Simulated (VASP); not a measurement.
# AlFe with optB86b-vdW: from relaxation to properties, part 4 of 7

Aim: relax AlFe, then compute properties on the relaxed cell. The start is a cell from a database of measured crystal structures.

VASP 6.6.1, plane waves and PAW; the level of theory is named at each step.

Still holding for the runs below: The magnetic order is the lowest of the few collinear ones that converged above; longer or canted patterns were not tried. The k-mesh is coarse for a metal.

So far, moment of the cell, from the last line of the log (μB): step 2 (magnetic order: ferromagnetic) 0.758; step 7 (full relaxation (optB86b-vdW)) 0.755; step 8 (second relaxation) 0.756.

### 9. Single point with fields (optB86b-vdW)

Level of this step: optB86b-vdW, spin-polarised from a ferromagnetic start; plane waves and PAW (Al, Fe) (VASP).

The relaxed cell gets a fresh self-consistent run, on a basis set for its own volume, to fix the density and to check the remaining stress.

File INCAR:

```
SYSTEM = AlFe
PREC = Accurate
ENCUT = 400
EDIFF = 1E-06
NELM = 100
ISMEAR = 1
SIGMA = 0.2
LREAL = .FALSE.
ALGO = Normal
GGA = MK
AGGAC = 0
LUSE_VDW = .TRUE.
PARAM1 = 0.1234
PARAM2 = 1
LASPH = .TRUE.
NBANDS = 13
ISPIN = 2
MAGMOM = -0.03 0.8
LMAXMIX = 4
LORBIT = 11
LWAVE = .FALSE.
LCHARG = .TRUE.
ISIF = 2
LELF = .TRUE.
LVHAR = .TRUE.
```

File POSCAR:

```
AlFe
1.0
    2.8600240597      0.0000000000      0.0000000000
    0.0000000000      2.8600240597      0.0000000000
    0.0000000000      0.0000000000      2.8600240597
Al Fe
1 1
Direct
    0.0000000000      0.0000000000      0.0000000000
    0.5000000000      0.5000000000      0.5000000000
```

File KPOINTS:

```
Automatic mesh
0
Gamma
8 8 8
0 0 0
```

Potentials, in the order of the species: Al and Fe (PBE family, release 64).

Launch:

```
mpirun -np 4 vasp_std
```

What it wrote:

```text
[banner, memory and clock lines left out]
running    4 mpi-ranks, on    1 nodes
 distrk:  each k-point on    4 cores,    1 groups
 distr:  one band on    1 cores,    4 groups

 POSCAR found type information on POSCAR AlFe
 POSCAR found :  2 types and       2 ions
 [... a notice as in an earlier step ...]

 [... a notice as in an earlier step ...]

 LDA part: xc-table for (Slater+PW92), standard interpolation
|                                                                             |
|           W    W    AA    RRRRR   N    N  II  N    N   GGGG   !!!           |
|           W    W   A  A   R    R  NN   N  II  NN   N  G    G  !!!           |
|           W    W  A    A  R    R  N N  N  II  N N  N  G       !!!           |
|           W WW W  AAAAAA  RRRRR   N  N N  II  N  N N  G  GGG   !            |
|           WW  WW  A    A  R   R   N   NN  II  N   NN  G    G                |
|           W    W  A    A  R    R  N    N  II  N    N   GGGG   !!!           |
|                                                                             |
|     The number of bands has been changed from the values supplied in        |
|     The orbitals not found in the WAVECAR file will be initialized with     |
|     random numbers, which is usually adequate. For correlated               |
|     calculations, however, you should redo the groundstate calculation.     |
|     I found NBANDS = 13. Now, NBANDS = 16.                                  |
|                                                                             |

 POSCAR, INCAR and KPOINTS ok, starting setup
 FFT: planning ... GRIDC
 FFT: planning ... GRID_SOFT
 FFT: planning ... GRID
 WAVECAR not read
 entering main loop
       N       E                     dE             d eps       ncg     rms          rms(c)
DAV:   1     0.273522262519E+02    0.27352E+02   -0.36688E+03  2328   0.540E+02
DAV:   2    -0.982333557612E+01   -0.37176E+02   -0.32961E+02  2736   0.122E+02
DAV:   3    -0.109474694858E+02   -0.11241E+01   -0.11152E+01  2688   0.230E+01
DAV:   4    -0.109624597221E+02   -0.14990E-01   -0.14984E-01  2888   0.244E+00
DAV:   5    -0.109629331371E+02   -0.47342E-03   -0.47341E-03  2744   0.475E-01    0.136E+01
DAV:   6    -0.127179306375E+02   -0.17550E+01   -0.44121E+01  2592   0.729E+01    0.172E+01
DAV:   7    -0.918931600927E+01    0.35286E+01   -0.26826E+01  2624   0.466E+01    0.270E+00
DAV:   8    -0.917030486445E+01    0.19011E-01   -0.12013E-01  2848   0.266E+00    0.162E+00
DAV:   9    -0.915961376617E+01    0.10691E-01   -0.70919E-02  2640   0.223E+00    0.104E+00
DAV:  10    -0.916434418758E+01   -0.47304E-02   -0.19057E-03  2872   0.423E-01    0.458E-01
DAV:  11    -0.916581638723E+01   -0.14722E-02   -0.18914E-03  2960   0.391E-01    0.149E-01
DAV:  12    -0.916579967080E+01    0.16716E-04   -0.48897E-05  2648   0.454E-02    0.783E-02
DAV:  13    -0.916582164112E+01   -0.21970E-04   -0.22079E-05  3056   0.456E-02    0.261E-02
DAV:  14    -0.916582267890E+01   -0.10378E-05   -0.26538E-06  2352   0.122E-02    0.707E-03
DAV:  15    -0.916582262506E+01    0.53835E-07   -0.80442E-07  1320   0.917E-03
   1 F= -.91658226E+01 E0= -.91658368E+01  d E =0.426670E-04  mag=     0.7558
```

Run time: 7.6 s. Hardware: 4 MPI ranks of AMD EPYC 9R45, shared host; peak memory 0.64 GiB; 23 s of CPU time.

From OUTCAR (step 9):

```text
   k-points           NKPTS =     35   k-points in BZ     NKDIM =     35   number of bands    NBANDS=     16

   NELECT =      11.0000    total number of electrons

 E-fermi :   8.1041

 spin component 1
 k-point     1 :       0.0000    0.0000    0.0000
  band No.  band energies     occupation
    ...
      2       5.5162      1.00000
      3       5.5162      1.00000
      4       7.7323      1.01227
      5       7.7323      1.01227
      6       7.7323      1.01227
      7      14.5505      0.00000
      8      14.5505      0.00000
      9      14.5505      0.00000
     10      17.5186      0.00000
     11      17.5186      0.00000
    ...

 k-point     2 :       0.1250    0.0000    0.0000
  band No.  band energies     occupation
    ...
      2       5.4823      1.00000
      3       5.6016      1.00000
      4       7.5647      1.00046
      5       7.5647      1.00046
      6       7.7501      1.01562
      7      12.5998      0.00000
      8      14.9685      0.00000
      9      14.9685      0.00000
     10      17.4448      0.00000
     11      19.2587      0.00000
    ...

Total vdW correction in eV:      1.8766216

  Total       -0.0098199     -0.0098199     -0.0098199      0.0000000     -0.0000000      0.0000000
  in kB       -0.6725272     -0.6725272     -0.6725272      0.0000000     -0.0000000      0.0000000
  external PRESSURE =      -0.6725272 kB  Pullay stress =       0.0000000 kB

  FREE ENERGIE OF THE ION-ELECTRON SYSTEM (eV)
  ---------------------------------------------------
  free  energy   TOTEN  =        -9.1658226251 eV

  energy  without entropy=       -9.1658652921  energy(sigma->0) =       -9.16583685

Total vdW correction in eV:      1.8766063

 magnetization (x)
# of ion       s       p       d       tot
------------------------------------------
    1       -0.008  -0.016   0.000  -0.024
    2        0.002   0.011   0.770   0.783
--------------------------------------------------
tot         -0.006  -0.005   0.770   0.760

[... 9 parts as in an earlier step ...]

[... 13 further parts left out ...]
```

With spin, VASP writes an ELF for each channel.

This step gave:

```
bands                                             : 16
Fermi energy                                      : 8.104 eV
pressure                                          : -0.06725 GPa
moment of the cell, from the last line of the log : 0.7558 μB
```

Valence electrons inside each PAW sphere by angular momentum. Sphere charges, by row:

| atom | s (e) | p (e) | d (e) | tot (e) |
| --- | --- | --- | --- | --- |
| Al1 | 0.4 | 0.444 | 0 | 0.844 |
| Fe2 | 0.439 | 0.513 | 6.515 | 7.467 |

Spin density in the ac plane at fractional y = 0.000, with atoms of Al within 0.2 Å of it.

Values in units of 1e-3 e/Å³, 15 rows by 15 columns:
```
-0.6 -1.1 -2.5 -4.6 -6.4 -7.2 -7.2 -7.0 -7.0 -7.2 -7.2 -6.4 -4.6 -2.5 -1.1
-2.4 -2.5 -3.2 -4.5 -5.6 -6.1 -5.9 -5.6 -5.6 -5.9 -6.1 -5.6 -4.5 -3.2 -2.5
-4.7 -4.6 -4.5 -4.7 -4.8 -4.5 -3.9 -3.6 -3.6 -3.9 -4.5 -4.8 -4.7 -4.5 -4.6
-6.6 -6.4 -5.6 -4.8 -3.8 -2.7 -2.0 -1.6 -1.6 -2.0 -2.7 -3.8 -4.8 -5.6 -6.4
-7.6 -7.2 -6.1 -4.5 -2.7 -1.4 -0.1  0.6  0.6 -0.1 -1.4 -2.7 -4.5 -6.1 -7.2
-7.7 -7.2 -5.9 -3.9 -2.0 -0.1  1.4  2.1  2.1  1.4 -0.1 -2.0 -3.9 -5.9 -7.2
-7.5 -7.0 -5.6 -3.6 -1.6  0.6  2.1  2.8  2.8  2.1  0.6 -1.6 -3.6 -5.6 -7.0
-7.5 -7.0 -5.6 -3.6 -1.6  0.6  2.1  2.8  2.8  2.1  0.6 -1.6 -3.6 -5.6 -7.0
-7.7 -7.2 -5.9 -3.9 -2.0 -0.1  1.4  2.1  2.1  1.4 -0.1 -2.0 -3.9 -5.9 -7.2
-7.6 -7.2 -6.1 -4.5 -2.7 -1.4 -0.1  0.6  0.6 -0.1 -1.4 -2.7 -4.5 -6.1 -7.2
-6.6 -6.4 -5.6 -4.8 -3.8 -2.7 -2.0 -1.6 -1.6 -2.0 -2.7 -3.8 -4.8 -5.6 -6.4
-4.7 -4.6 -4.5 -4.7 -4.8 -4.5 -3.9 -3.6 -3.6 -3.9 -4.5 -4.8 -4.7 -4.5 -4.6
-2.4 -2.5 -3.2 -4.5 -5.6 -6.1 -5.9 -5.6 -5.6 -5.9 -6.1 -5.6 -4.5 -3.2 -2.5
-0.6 -1.1 -2.5 -4.6 -6.4 -7.2 -7.2 -7.0 -7.0 -7.2 -7.2 -6.4 -4.6 -2.5 -1.1
 0.0 -0.6 -2.4 -4.7 -6.6 -7.6 -7.7 -7.5 -7.5 -7.7 -7.6 -6.6 -4.7 -2.4 -0.6
```
Columns run along a (2.9 Å), rows up along c (2.9 Å). Atoms in or near the plane, at fractional coordinates: Al at (0.00, 0.00).

Electrostatic potential energy in the ac plane at fractional y = 0.000, with atoms of Al within 0.2 Å of it. With pseudopotentials it is smooth inside the atoms' cores, unlike the true potential.

Values in eV, 15 rows by 15 columns:
```
-92 -92 -69 -41 -17  -6  -2   0   0  -2  -6 -17 -41 -69 -92
-76 -69 -51 -29 -12  -5  -2   0   0  -2  -5 -12 -29 -51 -69
-46 -41 -29 -15  -7  -3   0   1   1   0  -3  -7 -15 -29 -41
-20 -17 -12  -7  -4  -1   0   1   1   0  -1  -4  -7 -12 -17
 -7  -6  -5  -3  -1   0   1   1   1   1   0  -1  -3  -5  -6
 -3  -2  -2   0   0   1   1   1   1   1   1   0   0  -2  -2
  0   0   0   1   1   1   1   1   1   1   1   1   1   0   0
  0   0   0   1   1   1   1   1   1   1   1   1   1   0   0
 -3  -2  -2   0   0   1   1   1   1   1   1   0   0  -2  -2
 -7  -6  -5  -3  -1   0   1   1   1   1   0  -1  -3  -5  -6
-20 -17 -12  -7  -4  -1   0   1   1   0  -1  -4  -7 -12 -17
-46 -41 -29 -15  -7  -3   0   1   1   0  -3  -7 -15 -29 -41
-76 -69 -51 -29 -12  -5  -2   0   0  -2  -5 -12 -29 -51 -69
-92 -92 -69 -41 -17  -6  -2   0   0  -2  -6 -17 -41 -69 -92
-92 -92 -76 -46 -20  -7  -3   0   0  -3  -7 -20 -46 -76 -92
```
Columns run along a (2.9 Å; values clipped at the 3rd and 97th percentile), rows up along c (2.9 Å). Atoms in or near the plane, at fractional coordinates: Al at (0.00, 0.00).

ELF of up spins in the ac plane at fractional y = 0.000, with atoms of Al within 0.2 Å of it. It is the smooth field of the valence electrons, not physical close to the nuclei.

Ten even steps from '0' (0.00) to '9' (0.52):
```
000369999996300
002589999998520
235799999999753
668999988999986
899999988999999
999999888899999
999988888888999
999988888888999
999999888899999
899999988999999
668999988999986
235799999999753
002589999998520
000369999996300
000268999986200
```
Columns run along a (2.9 Å), rows up along c (2.9 Å). Atoms in or near the plane, at fractional coordinates: Al at (0.00, 0.00).

In this run the pressure is -0.07 GPa, small enough to go on.

[end of part 4 of 7]

[Lines on the potential files, build, host, timing and source positions are cut from VASP's logs without a mark.]

[Logs are printed without paths, hosts, clocks, repeated set-up lines and the standing remarks that a program may print on its own settings, such as how far it seeks lower states.]

[Hosts, paths, dates, database ids (printed as entryN), source tags and the programs' standing remarks are cut or masked in the printed files.]

[A measured line is paired with the nearest computed mode of its activity, which favours agreement.]

[In band tables of VASP the shares of atoms and orbitals are scaled to a sum of 1 inside the atoms' spheres.]
